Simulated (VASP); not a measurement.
OSZICAR of a VASP run on BN (hex):

File OSZICAR:
```
       N       E                     dE             d eps       ncg     rms          rms(c)
DAV:   1     0.608059550200E+02    0.60806E+02   -0.85178E+03   576   0.126E+03
DAV:   2    -0.416361754716E+02   -0.10244E+03   -0.94325E+02   832   0.274E+02
DAV:   3    -0.462436959978E+02   -0.46075E+01   -0.45770E+01   728   0.617E+01
DAV:   4    -0.462955086701E+02   -0.51813E-01   -0.51770E-01   704   0.689E+00
DAV:   5    -0.462963958226E+02   -0.88715E-03   -0.88690E-03   724   0.840E-01    0.109E+01
DAV:   6    -0.400877856094E+02    0.62086E+01   -0.62792E+00   696   0.207E+01    0.575E+00
DAV:   7    -0.377367278322E+02    0.23511E+01   -0.62172E-01   736   0.856E+00    0.290E+00
DAV:   8    -0.399774445373E+02   -0.22407E+01   -0.16998E+00   616   0.113E+01    0.192E+00
DAV:   9    -0.385020417178E+02    0.14754E+01   -0.54321E-01   576   0.833E+00    0.264E-01
DAV:  10    -0.382399040574E+02    0.26214E+00   -0.83474E-02   604   0.326E+00    0.168E-01
DAV:  11    -0.381730738553E+02    0.66830E-01   -0.26010E-02   592   0.191E+00    0.147E-01
DAV:  12    -0.381991262682E+02   -0.26052E-01   -0.19499E-02   576   0.168E+00    0.117E-01
DAV:  13    -0.382136596770E+02   -0.14533E-01   -0.71199E-03   704   0.999E-01    0.850E-02
DAV:  14    -0.382419839085E+02   -0.28324E-01   -0.49657E-03   584   0.933E-01    0.161E-02
DAV:  15    -0.382430696007E+02   -0.10857E-02   -0.54904E-04   632   0.324E-01    0.363E-03
DAV:  16    -0.382431060851E+02   -0.36484E-04   -0.79212E-06   752   0.333E-02    0.296E-03
DAV:  17    -0.382431160644E+02   -0.99793E-05   -0.50440E-06   652   0.258E-02    0.406E-03
DAV:  18    -0.382431258842E+02   -0.98198E-05   -0.34482E-06   644   0.220E-02    0.168E-03
DAV:  19    -0.382431236277E+02    0.22565E-05   -0.10354E-07   408   0.407E-03    0.613E-04
DAV:  20    -0.382431250675E+02   -0.14398E-05   -0.34583E-08   352   0.253E-03    0.306E-04
DAV:  21    -0.382431245779E+02    0.48961E-06   -0.34489E-08   360   0.253E-03
   1 F= -.38243125E+02 E0= -.38243125E+02  d E =-.382431E+02
       N       E                     dE             d eps       ncg     rms          rms(c)
DAV:   1    -0.382451440351E+02   -0.20190E-02   -0.46707E-02   624   0.221E+00    0.281E-01
DAV:   2    -0.382432567107E+02    0.18873E-02   -0.43109E-03   684   0.613E-01    0.875E-02
DAV:   3    -0.382434177337E+02   -0.16102E-03   -0.67645E-04   620   0.232E-01    0.267E-02
DAV:   4    -0.382432496762E+02    0.16806E-03   -0.87291E-05   600   0.125E-01    0.138E-02
DAV:   5    -0.382433774403E+02   -0.12776E-03   -0.10169E-04   588   0.148E-01    0.482E-03
DAV:   6    -0.382433476887E+02    0.29752E-04   -0.49642E-05   592   0.107E-01    0.402E-03
DAV:   7    -0.382433983966E+02   -0.50708E-04   -0.29346E-06   664   0.244E-02    0.160E-03
DAV:   8    -0.382433918695E+02    0.65270E-05   -0.15980E-07   436   0.550E-03    0.791E-04
DAV:   9    -0.382433954921E+02   -0.36226E-05   -0.10141E-07   316   0.371E-03    0.190E-04
DAV:  10    -0.382433936536E+02    0.18385E-05   -0.32123E-08   336   0.201E-03    0.705E-05
DAV:  11    -0.382433936426E+02    0.11027E-07   -0.35290E-09   312   0.602E-04
   2 F= -.38243394E+02 E0= -.38243394E+02  d E =-.269065E-03
       N       E                     dE             d eps       ncg     rms          rms(c)
DAV:   1    -0.382437773226E+02   -0.38367E-03   -0.63029E-03   616   0.811E-01    0.103E-01
DAV:   2    -0.382435369389E+02    0.24038E-03   -0.58629E-04   676   0.225E-01    0.320E-02
DAV:   3    -0.382435111383E+02    0.25801E-04   -0.90209E-05   628   0.842E-02    0.983E-03
DAV:   4    -0.382435597977E+02   -0.48659E-04   -0.11941E-05   596   0.464E-02    0.503E-03
DAV:   5    -0.382434756680E+02    0.84130E-04   -0.13123E-05   592   0.529E-02    0.169E-03
DAV:   6    -0.382435484257E+02   -0.72758E-04   -0.61433E-06   584   0.371E-02    0.148E-03
DAV:   7    -0.382435341776E+02    0.14248E-04   -0.40448E-07   428   0.934E-03    0.601E-04
DAV:   8    -0.382435368049E+02   -0.26273E-05   -0.27092E-08   312   0.199E-03    0.287E-04
DAV:   9    -0.382435357619E+02    0.10430E-05   -0.12208E-08   312   0.134E-03    0.652E-05
DAV:  10    -0.382435363616E+02   -0.59969E-06   -0.45981E-09   312   0.739E-04
   3 F= -.38243536E+02 E0= -.38243536E+02  d E =-.411784E-03
       N       E                     dE             d eps       ncg     rms          rms(c)
DAV:   1    -0.382454107301E+02   -0.18750E-02   -0.46217E-02   580   0.194E+00    0.177E-01
DAV:   2    -0.382444227343E+02    0.98800E-03   -0.15209E-03   644   0.382E-01    0.786E-02
DAV:   3    -0.382441215769E+02    0.30116E-03   -0.63876E-04   688   0.206E-01    0.261E-02
DAV:   4    -0.382441016535E+02    0.19923E-04   -0.10369E-04   608   0.122E-01    0.101E-02
DAV:   5    -0.382440953283E+02    0.63252E-05   -0.72765E-05   576   0.111E-01    0.496E-03
DAV:   6    -0.382441359105E+02   -0.40582E-04   -0.23224E-05   576   0.651E-02    0.269E-03
DAV:   7    -0.382441344449E+02    0.14656E-05   -0.29847E-06   568   0.231E-02    0.852E-04
DAV:   8    -0.382441384594E+02   -0.40145E-05   -0.70739E-07   484   0.116E-02    0.261E-04
DAV:   9    -0.382441372437E+02    0.12157E-05   -0.18172E-07   388   0.494E-03    0.977E-05
DAV:  10    -0.382441380265E+02   -0.78285E-06   -0.28256E-08   300   0.221E-03
   4 F= -.38244138E+02 E0= -.38244138E+02  d E =-.601665E-03
       N       E                     dE             d eps       ncg     rms          rms(c)
DAV:   1    -0.382570265263E+02   -0.12889E-01   -0.42041E-01   580   0.587E+00    0.535E-01
DAV:   2    -0.382480602632E+02    0.89663E-02   -0.13842E-02   644   0.116E+00    0.237E-01
DAV:   3    -0.382453601965E+02    0.27001E-02   -0.57298E-03   688   0.620E-01    0.786E-02
DAV:   4    -0.382451595508E+02    0.20065E-03   -0.91346E-04   608   0.363E-01    0.305E-02
DAV:   5    -0.382452250632E+02   -0.65512E-04   -0.62646E-04   576   0.326E-01    0.148E-02
DAV:   6    -0.382454954525E+02   -0.27039E-03   -0.20567E-04   576   0.195E-01    0.813E-03
DAV:   7    -0.382455096999E+02   -0.14247E-04   -0.25151E-05   576   0.669E-02    0.258E-03
DAV:   8    -0.382455270907E+02   -0.17391E-04   -0.63779E-06   668   0.339E-02    0.712E-04
DAV:   9    -0.382455251110E+02    0.19797E-05   -0.13775E-06   488   0.163E-02    0.374E-04
DAV:  10    -0.382455276690E+02   -0.25580E-05   -0.21804E-07   400   0.636E-03    0.255E-04
DAV:  11    -0.382455274631E+02    0.20592E-06   -0.37163E-08   292   0.226E-03
   5 F= -.38245527E+02 E0= -.38245527E+02  d E =-.199110E-02
       N       E                     dE             d eps       ncg     rms          rms(c)
DAV:   1    -0.382927672655E+02   -0.47240E-01   -0.17230E+00   580   0.119E+01    0.108E+00
DAV:   2    -0.382563900496E+02    0.36377E-01   -0.56682E-02   644   0.235E+00    0.481E-01
DAV:   3    -0.382456919239E+02    0.10698E-01   -0.22875E-02   684   0.125E+00    0.159E-01
DAV:   4    -0.382447272730E+02    0.96465E-03   -0.35440E-03   612   0.715E-01    0.615E-02
DAV:   5    -0.382453818492E+02   -0.65458E-03   -0.23438E-03   580   0.634E-01    0.293E-02
DAV:   6    -0.382461328994E+02   -0.75105E-03   -0.78529E-04   576   0.384E-01    0.165E-02
DAV:   7    -0.382462130576E+02   -0.80158E-04   -0.90717E-05   576   0.128E-01    0.519E-03
DAV:   8    -0.382462563244E+02   -0.43267E-04   -0.23621E-05   656   0.647E-02    0.154E-03
DAV:   9    -0.382462579607E+02   -0.16364E-05   -0.50963E-06   608   0.310E-02    0.747E-04
DAV:  10    -0.382462626144E+02   -0.46536E-05   -0.84444E-07   428   0.130E-02    0.596E-04
DAV:  11    -0.382462628697E+02   -0.25530E-06   -0.18891E-07   372   0.515E-03
   6 F= -.38246263E+02 E0= -.38246263E+02  d E =-.272651E-02
```

**Question.** Which electronic solver shows in the log?

**Answer.** It is blocked Davidson (ALGO = Normal, or the opening steps of other solvers). The INCAR had ALGO = Normal.

**Question.** Can the final energy be trusted as converged?

**Answer.** Self-consistency was reached. It stopped with EDIFF = 1E-6, NELM = 100, NSW = 60 and EDIFFG = -0.02 after 6 ionic steps (r2SCAN+rVV10, plane waves, VASP's PBE PAW potentials (set 64)). Energy and stress use the plane-wave basis of the starting cell.

The compound is BN in the hex structure. This run relaxes it. Symmetry was kept, so distortions that lower it aren't found. The start is a generated cell with a = 2.504 Å and c = 6.66 Å, not an already relaxed one.
